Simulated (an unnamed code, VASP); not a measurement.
# TiPd (Ti-Pd-Pd-Ti stack, (111) layers) in two plane-wave programs, part 2 of 3

Wanted: the spread between two codes on one cell, functional and k mesh. The cell is taken from a series of runs on this material, whose earlier steps may have relaxed, scaled, displaced or heated it; both programs get it as it stands.

VASP 6.6.1 and the unnamed code.

So far: Starting point; VASP: zone-centre phonons, PBEsol.

## (2) VASP: zone-centre phonons, PBEsol (continued)

Level of this step: PBEsol; plane waves and PAW (Ti_sv, Pd) (VASP).

From OUTCAR (step 2):

```text
ion  position               nearest neighbor table
   1  0.000  0.000  0.150-   3 2.64   3 2.64   3 2.64
   2  0.000  0.000  0.325-   4 2.64   4 2.64   4 2.64
   3  0.333  0.667  0.207-   1 2.64   1 2.64   1 2.64   4 2.84   4 2.84   4 2.84
   4  0.667  0.333  0.269-   2 2.64   2 2.64   2 2.64   3 2.84   3 2.84   3 2.84

  LATTYP: Found a hexagonal cell.
 ALAT       =     2.7925944902
 C/A-ratio  =    13.3479305670

 Subroutine GETGRP returns: Found 12 space group operations
 (whereof  6 operations were pure point group operations)

The static configuration has the point symmetry C_3v.
 The point group associated with its full space group is D_3d.

 Found      7 irreducible k-points:

   k-points           NKPTS =      7   k-points in BZ     NKDIM =      7   number of bands    NBANDS=     28

   dimension x,y,z NGX =    20 NGY =   20 NGZ =  280
   dimension x,y,z NGXF=    40 NGYF=   40 NGZF=  560

   ENCUT  =  500.0 eV  36.75 Ry    6.06 a.u.   5.09  5.09 67.96*2*pi/ulx,y,z

   NELECT =      44.0000    total number of electrons

 k-points in reciprocal lattice and weights: Automatic mesh
   0.00000000  0.00000000  0.00000000       0.028
   0.16666667  0.00000000  0.00000000       0.167
   0.33333333  0.00000000  0.00000000       0.167
   0.50000000  0.00000000  0.00000000       0.083
   0.16666667  0.16666667  0.00000000       0.167
   0.33333333  0.16666667  0.00000000       0.333
   0.33333333  0.33333333  0.00000000       0.056

 average (electrostatic) potential at core
       1 -81.3940       2 -81.3940       3 -81.4792       4 -81.4792

  Total       -0.7461338     -0.7461338      0.2689054      0.0000000     -0.0000000     -0.0000000
  in kB       -4.7485288     -4.7485288      1.7113619      0.0000000     -0.0000000     -0.0000000
  external PRESSURE =      -2.5952319 kB  Pullay stress =       0.0000000 kB

  energy-cutoff  :      500.00
  volume of cell :      251.75
      direct lattice vectors                 reciprocal lattice vectors
     2.792594490 -0.000002931  0.000000000     0.358090159  0.206742949  0.000000000
    -1.396294707  2.418459236  0.000000000     0.000000434  0.413486649  0.000000000
     0.000000000  0.000000000 37.275357357     0.000000000  0.000000000  0.026827375

 POSITION                                       TOTAL-FORCE (eV/Angst)
 -----------------------------------------------------------------------------------
      0.00000      0.00000      5.60526        -0.000000     -0.000000     -0.051051
      0.00000      0.00000     12.13242        -0.000000     -0.000000      0.051051
      0.00000      1.61231      7.69970         0.000000      0.000000      0.014844
      1.39630      0.80615     10.03798        -0.000000     -0.000000     -0.014844
 -----------------------------------------------------------------------------------
    total drift:                                0.000000      0.000000     -0.000112

 Eigenvectors and eigenvalues of the dynamical matrix
 ----------------------------------------------------

   1 f  =    7.314393 THz    45.957689 2PiTHz  243.981899 cm-1    30.249887 meV
             X         Y         Z           dx          dy          dz
      0.000000  0.000000  5.605260    -0.000000    0.000000    0.538264
      0.000000  0.000000 12.132420    -0.000000    0.000000   -0.538264
      0.000002  1.612305  7.699704     0.000000   -0.000000   -0.458554
      1.396298  0.806151 10.037976    -0.000000   -0.000000    0.458554

   2 f  =    6.985032 THz    43.888252 2PiTHz  232.995595 cm-1    28.887759 meV
             X         Y         Z           dx          dy          dz
      0.000000  0.000000  5.605260    -0.000000    0.000000    0.587258
      0.000000  0.000000 12.132420    -0.000000    0.000000    0.587258
      0.000002  1.612305  7.699704     0.000000    0.000000   -0.393863
      1.396298  0.806151 10.037976    -0.000000   -0.000000   -0.393863

   3 f  =    3.629266 THz    22.803349 2PiTHz  121.059273 cm-1    15.009430 meV
             X         Y         Z           dx          dy          dz
      0.000000  0.000000  5.605260     0.000000    0.000000   -0.458554
      0.000000  0.000000 12.132420    -0.000000   -0.000000    0.458554
      0.000002  1.612305  7.699704    -0.000000   -0.000000   -0.538264
      1.396298  0.806151 10.037976     0.000000    0.000000    0.538264

   4 f  =    2.821155 THz    17.725842 2PiTHz   94.103613 cm-1    11.667356 meV
             X         Y         Z           dx          dy          dz
      0.000000  0.000000  5.605260     0.299698   -0.437854   -0.000000
      0.000000  0.000000 12.132420    -0.299698    0.437854   -0.000000
      0.000002  1.612305  7.699704    -0.264003    0.385704   -0.000000
      1.396298  0.806151 10.037976     0.264003   -0.385704   -0.000000

   5 f  =    2.821155 THz    17.725842 2PiTHz   94.103613 cm-1    11.667356 meV
             X         Y         Z           dx          dy          dz
      0.000000  0.000000  5.605260    -0.437854   -0.299698    0.000000
      0.000000  0.000000 12.132420     0.437854    0.299698    0.000000
      0.000002  1.612305  7.699704     0.385704    0.264003    0.000000
      1.396298  0.806151 10.037976    -0.385704   -0.264003    0.000000

   6 f  =    2.675110 THz    16.808213 2PiTHz   89.232069 cm-1    11.063362 meV
             X         Y         Z           dx          dy          dz
      0.000000  0.000000  5.605260    -0.332949    0.486431   -0.000000
      0.000000  0.000000 12.132420    -0.332949    0.486431   -0.000000
      0.000002  1.612305  7.699704     0.220595   -0.322285   -0.000000
      1.396298  0.806151 10.037976     0.220595   -0.322285   -0.000000

   7 f  =    2.675110 THz    16.808213 2PiTHz   89.232069 cm-1    11.063362 meV
             X         Y         Z           dx          dy          dz
      0.000000  0.000000  5.605260     0.486431    0.332949    0.000000
      0.000000  0.000000 12.132420     0.486431    0.332949    0.000000
      0.000002  1.612305  7.699704    -0.322285   -0.220595    0.000000
      1.396298  0.806151 10.037976    -0.322285   -0.220595    0.000000

   8 f  =    1.505754 THz     9.460932 2PiTHz   50.226548 cm-1     6.227295 meV
             X         Y         Z           dx          dy          dz
      0.000000  0.000000  5.605260    -0.264007    0.385702   -0.000000
      0.000000  0.000000 12.132420     0.264007   -0.385702   -0.000000
      0.000002  1.612305  7.699704    -0.299702    0.437851   -0.000000
      1.396298  0.806151 10.037976     0.299702   -0.437851   -0.000000

   9 f  =    1.505754 THz     9.460932 2PiTHz   50.226548 cm-1     6.227295 meV
             X         Y         Z           dx          dy          dz
      0.000000  0.000000  5.605260     0.385702    0.264007    0.000000
      0.000000  0.000000 12.132420    -0.385702   -0.264007    0.000000
      0.000002  1.612305  7.699704     0.437851    0.299702    0.000000
      1.396298  0.806151 10.037976    -0.437851   -0.299702    0.000000

  10 f/i=    0.000372 THz     0.002337 2PiTHz    0.012404 cm-1     0.001538 meV
             X         Y         Z           dx          dy          dz
      0.000000  0.000000  5.605260     0.000000    0.000000   -0.393863
      0.000000  0.000000 12.132420     0.000000    0.000000   -0.393863
      0.000002  1.612305  7.699704     0.000000    0.000000   -0.587258
      1.396298  0.806151 10.037976     0.000000    0.000000   -0.587258

  11 f/i=    0.015203 THz     0.095522 2PiTHz    0.507109 cm-1     0.062873 meV
             X         Y         Z           dx          dy          dz
      0.000000  0.000000  5.605260    -0.306808   -0.241657   -0.000000
      0.000000  0.000000 12.132420    -0.306808   -0.241657   -0.000000
      0.000002  1.612305  7.699704    -0.463073   -0.364738   -0.000000
      1.396298  0.806151 10.037976    -0.463073   -0.364738   -0.000000

  12 f/i=    0.015203 THz     0.095522 2PiTHz    0.507109 cm-1     0.062873 meV
             X         Y         Z           dx          dy          dz
      0.000000  0.000000  5.605260    -0.241657    0.306808   -0.000000
      0.000000  0.000000 12.132420    -0.241657    0.306808   -0.000000
      0.000002  1.612305  7.699704    -0.364738    0.463073   -0.000000
      1.396298  0.806151 10.037976    -0.364738    0.463073   -0.000000

 ELASTIC MODULI CONTR FROM IONIC RELAXATION (kBar)
 Direction    XX          YY          ZZ          XY          YZ          ZX
 --------------------------------------------------------------------------------
 XX        -102.3310    -58.5569   -216.9763      0.0000     40.2804      0.0002
 YY         -58.5569   -102.3310   -216.9763      0.0000    -40.2804     -0.0002
 ZZ        -216.9763   -216.9763   -623.7043      0.0000     -0.0000      0.0000
 XY           0.0000      0.0000      0.0000    -21.8871     -0.0001     49.9795
 YZ          40.2804    -40.2804     -0.0000     -0.0001   -106.4750      0.0000
 ZX           0.0002     -0.0002      0.0000     49.9795      0.0000   -158.9319
 --------------------------------------------------------------------------------
```

[end of part 2 of 3]

[Lines on the potential files, build, host, timing and source positions are cut from VASP's logs without a mark.]

[Logs are printed without paths, hosts, clocks, repeated set-up lines and the standing remarks that a program may print on its own settings, such as how far it seeks lower states.]

[Hosts, paths, dates, database ids (printed as entryN), source tags and the programs' standing remarks are cut or masked in the printed files.]

[VASP runs that did not converge can be left out without a line of their own.]
